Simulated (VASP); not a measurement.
Calculation: PBEsol GGA, VASP's PBE PAW potentials (set 64) (plane waves; VASP 6.6.1).

A VASP calculation is set up with these files.

POSCAR:
```
Cr
1
    2.7229509983     0.0000000000     0.0000000000
    0.0000000000     2.8071659776     0.0000000000
    0.0000000000     0.0000000000     2.8071659776
Cr
2
Direct
  0.0000000000   0.0000000000   0.0000000000
  0.5000000000   0.5000000000   0.5000000000
```

INCAR:
```
! general
SYSTEM  = Cr
PREC    = Accurate
ENCUT   = 480
LREAL   = .False.
LASPH   = .True.

! electronic loop
EDIFF   = 1E-7
NELM    = 100
ALGO    = Normal
LMAXMIX = 4

! smearing
ISMEAR  = 1
SIGMA   = 0.1

! functional
GGA     = PS

! ions
ISIF    = 2

! output
LWAVE   = .False.
LCHARG  = .False.
```

**KPOINTS**
```
Automatic mesh
0
Gamma
12 12 12
0 0 0
```

POTCAR, in this order: Cr_pv (PBE.64 set). Program: vasp_std.

Output

OUTCAR:
```
 ion  position               nearest neighbor table
   1  0.000  0.000  0.000-   2 2.41   2 2.41   2 2.41   2 2.41   2 2.41   2 2.41   2 2.41   2 2.41
  LATTYP: Found a simple tetragonal cell.
 ALAT       =     2.8071659776
 C/A-ratio  =     0.9700000000
 Subroutine PRICEL returns following result:
  LATTYP: Found a body centered tetragonal cell.
 ALAT       =     2.8071659776
 C/A-ratio  =     0.9700000000
 Subroutine GETGRP returns: Found 16 space group operations
The static configuration has the point symmetry D_4h.
The dynamic configuration has the point symmetry D_4h.
 Subroutine INISYM returns: Found 16 space group operations
 Subroutine IBZKPT returns following result:
 Found    196 irreducible k-points:

 Following reciprocal coordinates:
            Coordinates               Weight
  0.000000  0.000000  0.000000      1.000000
  0.083333  0.000000  0.000000      2.000000
  0.166667  0.000000  0.000000      2.000000
  0.250000  0.000000  0.000000      2.000000
  0.333333  0.000000  0.000000      2.000000
  0.416667  0.000000  0.000000      2.000000
  0.500000  0.000000  0.000000      1.000000
  0.000000  0.083333  0.000000      4.000000
  0.083333  0.083333  0.000000      8.000000
  0.166667  0.083333  0.000000      8.000000
  0.250000  0.083333  0.000000      8.000000
  0.333333  0.083333  0.000000      8.000000
  0.416667  0.083333  0.000000      8.000000
  0.500000  0.083333  0.000000      4.000000
  0.000000  0.166667  0.000000      4.000000
  0.083333  0.166667  0.000000      8.000000
  0.166667  0.166667  0.000000      8.000000
  0.250000  0.166667  0.000000      8.000000
  0.333333  0.166667  0.000000      8.000000
  0.416667  0.166667  0.000000      8.000000
  0.500000  0.166667  0.000000      4.000000
  0.000000  0.250000  0.000000      4.000000
  0.083333  0.250000  0.000000      8.000000
  0.166667  0.250000  0.000000      8.000000
  0.250000  0.250000  0.000000      8.000000
  0.333333  0.250000  0.000000      8.000000
  0.416667  0.250000  0.000000      8.000000
  0.500000  0.250000  0.000000      4.000000
  0.000000  0.333333  0.000000      4.000000
  0.083333  0.333333  0.000000      8.000000
  0.166667  0.333333  0.000000      8.000000
  0.250000  0.333333  0.000000      8.000000
  0.333333  0.333333  0.000000      8.000000
  0.416667  0.333333  0.000000      8.000000
  0.500000  0.333333  0.000000      4.000000
  0.000000  0.416667  0.000000      4.000000
  0.083333  0.416667  0.000000      8.000000
  0.166667  0.416667  0.000000      8.000000
  0.250000  0.416667  0.000000      8.000000
  0.333333  0.416667  0.000000      8.000000
   k-points           NKPTS =    196   k-points in BZ     NKDIM =    196   number of bands    NBANDS=     16
   number of dos      NEDOS =    301   number of ions     NIONS =      2
   total plane-waves  NPLWV =   8000
   dimension x,y,z NGX =    20 NGY =   20 NGZ =   20
   dimension x,y,z NGXF=    40 NGYF=   40 NGZF=   40
   ions per type =               2
   PREC   = accura    normal or accurate (medium, high low for compatibility)
   ISTART =      0    job   : 0-new  1-cont  2-samecut
   ICHARG =      2    charge: 1-file 2-atom 10-const
   ISPIN  =      1    spin polarized calculation?
   LNONCOLLINEAR =      F non collinear calculations
   LSORBIT =      F    spin-orbit coupling
   INIWAV =      1    electr: 0-lowe 1-rand  2-diag
   ENCUT  =  480.0 eV  35.28 Ry    5.94 a.u.   4.86  5.01  5.01*2*pi/ulx,y,z
   NELM   =    100;   NELMIN=  2; NELMDL= -5     # of ELM steps
   EDIFF  = 0.1E-06   stopping-criterion for ELM
   LREAL  =      F    real-space projection
...
```

File OSZICAR:
```
       N       E                     dE             d eps       ncg     rms          rms(c)
DAV:   1     0.220956014999E+03    0.22096E+03   -0.13722E+04  6288   0.177E+03
DAV:   2    -0.161911419383E+02   -0.23715E+03   -0.23512E+03  6576   0.492E+02
DAV:   3    -0.238655595781E+02   -0.76744E+01   -0.76261E+01  8168   0.101E+02
DAV:   4    -0.239698935939E+02   -0.10433E+00   -0.10432E+00  7480   0.117E+01
DAV:   5    -0.239723449371E+02   -0.24513E-02   -0.24513E-02  8512   0.144E+00    0.214E+01
DAV:   6    -0.205113916403E+02    0.34610E+01   -0.18378E+01  6584   0.531E+01    0.245E+00
DAV:   7    -0.204699816534E+02    0.41410E-01   -0.19129E-01  6760   0.483E+00    0.150E+00
DAV:   8    -0.204440137164E+02    0.25968E-01   -0.22053E-02  8272   0.216E+00    0.183E-01
DAV:   9    -0.204438471507E+02    0.16657E-03   -0.19609E-03  7208   0.451E-01    0.910E-02
DAV:  10    -0.204438563790E+02   -0.92283E-05   -0.13377E-04  8496   0.132E-01    0.362E-02
DAV:  11    -0.204438456163E+02    0.10763E-04   -0.10099E-04  6704   0.125E-01    0.494E-03
DAV:  12    -0.204438453667E+02    0.24958E-06   -0.17770E-06  7976   0.163E-02    0.106E-03
DAV:  13    -0.204438459382E+02   -0.57144E-06   -0.80526E-08  3760   0.315E-03    0.619E-04
DAV:  14    -0.204438460400E+02   -0.10182E-06   -0.10449E-08  3232   0.103E-03    0.144E-04
DAV:  15    -0.204438460473E+02   -0.72955E-08   -0.36882E-09  3216   0.475E-04
   1 F= -.20443846E+02 E0= -.20443919E+02  d E =0.219733E-03
```

File OUTCAR:
```
------------------------ aborting loop because EDIFF is reached ----------------------------------------
  FORCE on cell =-STRESS in cart. coord.  units (eV):
  Direction    XX          YY          ZZ          XY          YZ          ZX
  --------------------------------------------------------------------------------------
  Total        2.5770099      0.8643522      0.8643522      0.0000000      0.0000000      0.0000000
  in kB      192.4202016     64.5394572     64.5394572      0.0000000      0.0000000      0.0000000
  external PRESSURE =     107.1663720 kB  Pullay stress =       0.0000000 kB
  volume of cell :       21.46
      direct lattice vectors                 reciprocal lattice vectors
     2.722950998  0.000000000  0.000000000     0.367248621  0.000000000  0.000000000
     0.000000000  2.807165978  0.000000000     0.000000000  0.356231163  0.000000000
     0.000000000  0.000000000  2.807165978     0.000000000  0.000000000  0.356231163
 POSITION                                       TOTAL-FORCE (eV/Angst)
 -----------------------------------------------------------------------------------
      0.00000      0.00000      0.00000        -0.000000      0.000000      0.000000
      1.36148      1.40358      1.40358         0.000000     -0.000000      0.000000
 -----------------------------------------------------------------------------------
    total drift:                               -0.000000      0.000000      0.000000
  FREE ENERGIE OF THE ION-ELECTRON SYSTEM (eV)
  ---------------------------------------------------
  free  energy   TOTEN  =       -20.4438460473 eV

  energy  without entropy=      -20.4440657804  energy(sigma->0) =      -20.44391929
```
(Selected blocks of OUTCAR.)

File OUTCAR:
```
 val. band max:       11.9395907297   @ k =   0.0833   0.5000   0.4167

 cond. band min:      11.9764561595   @ k =   0.4167   0.0833   0.0833


 Fermi energy:        11.9743766590

 k-point     1 :       0.0000    0.0000    0.0000
  band No.  band energies     occupation
      1     -31.3743      2.00000
      2     -31.3743      2.00000
      3     -31.2874      2.00000
      4     -30.5594      2.00000
      5     -30.5594      2.00000
      6     -30.5413      2.00000
      7       3.7707      2.00000
      8       7.0333      2.00000
      9       7.1424      2.00000
     10      10.7220      2.00000
     11      11.0075      2.00000
     12      11.0075      2.00000
     13      12.9790     -0.00000
     14      13.2817     -0.00000
     15      14.6332      0.00000
     16      14.6332      0.00000

 k-point     2 :       0.0833    0.0000    0.0000
  band No.  band energies     occupation
      1     -31.3594      2.00000
      2     -31.3594      2.00000
      3     -31.2930      2.00000
      4     -30.5732      2.00000
      5     -30.5720      2.00000
      6     -30.5720      2.00000
      7       3.9416      2.00000
      8       7.1232      2.00000
      9       7.2531      2.00000
     10      10.7826      2.00000
     11      10.9876      2.00000
     12      10.9876      2.00000
     13      13.0419     -0.00000
     14      13.1583     -0.00000
     15      14.3901      0.00000
     16      14.3901      0.00000

 k-point     3 :       0.1667    0.0000    0.0000
  band No.  band energies     occupation
      1     -31.3158      2.00000
      2     -31.3158      2.00000
      3     -31.3057      2.00000
      4     -30.6626      2.00000
      5     -30.6094      2.00000
      6     -30.6094      2.00000
      7       4.4376      2.00000
      8       7.3895      2.00000
      9       7.5540      2.00000
     10      10.9426      2.00000
     11      10.9426      2.00000
     12      10.9615      2.00000
     13      12.7990     -0.00000
...
```

The crystal is bcc Cr in a two-atom cell, compressed on purpose by 3% along x. The run is not spin-polarised, so the antiferromagnetic order that this cell could hold was not tried. The result is a metal: the printed band edges are only the mesh's nearest levels on either side of the Fermi energy, not a gap.
